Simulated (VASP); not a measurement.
The input files of a VASP run:

INCAR:
```
# general
SYSTEM =BaO
PREC   =Accurate
ENCUT  =520
LREAL  =F
LASPH  =T

# electronic loop
EDIFF  =1E-6
NELM   =100
ALGO   =Normal
LMAXMIX=4
LMIXTAU=T

# smearing
ISMEAR =0
SIGMA  =0.05

# functional
METAGGA=R2SCAN

# ions
IBRION =2
NSW    =60
ISIF   =3
EDIFFG =-0.01

# output
LWAVE  =F
LCHARG =F
```

File POSCAR:
```
BaO
1
    0.0000000000     2.7916393585     2.7916393585
    2.7916393585    -0.0000000000     2.7916393585
    2.7916393585     2.7916393585     0.0000000000
Ba O
1 1
Direct
  0.0000000000   0.0000000000   0.0000000000
  0.5000000000   0.5000000000   0.5000000000
```

File KPOINTS:
```
Automatic mesh
0
Gamma
7 7 7
0 0 0
```

POTCAR, in this order: Ba_sv O (PBE.64 set). Program: vasp_std.

### Question
Translate this r2SCAN calculation to the unnamed code.

### Answer
One equivalent input (not run):
Unnamed-code input:
```yaml
crystal:
  lattice:
    - [0.0000000, 2.7916394, 2.7916394]
    - [2.7916394, 0.0000000, 2.7916394]
    - [2.7916394, 2.7916394, 0.0000000]
  atoms:
    - { symbol: Ba, position: [0.0000000, 0.0000000, 0.0000000] }
    - { symbol: O, position: [0.5000000, 0.5000000, 0.5000000] }
kpoints:
  mp_grid: { grid: [7, 7, 7] }
hamiltonian:
  xc: r2scan
  pseudopotentials: { kind: paw }
scf:
  occupations: { method: gaussian, width: 0.05 }
  max_iter: 100
relax:
  max_steps: 60
  f_tol: 0.01
  cell: {}
output: { forces: true, stress: true, eigenvalues: true }
```
Limits of the translation: each code has its own PAW files, so the cut-off isn't converted (ENCUT is set for VASP's; basis.ecutwfc is left out, and the unnamed code then takes the one that its files recommend); the unnamed code stops its SCF on the density residual and VASP on the energy change (EDIFF).

The compound is BaO in the rock salt structure. It was relaxed first. The start is the result of an earlier pass.
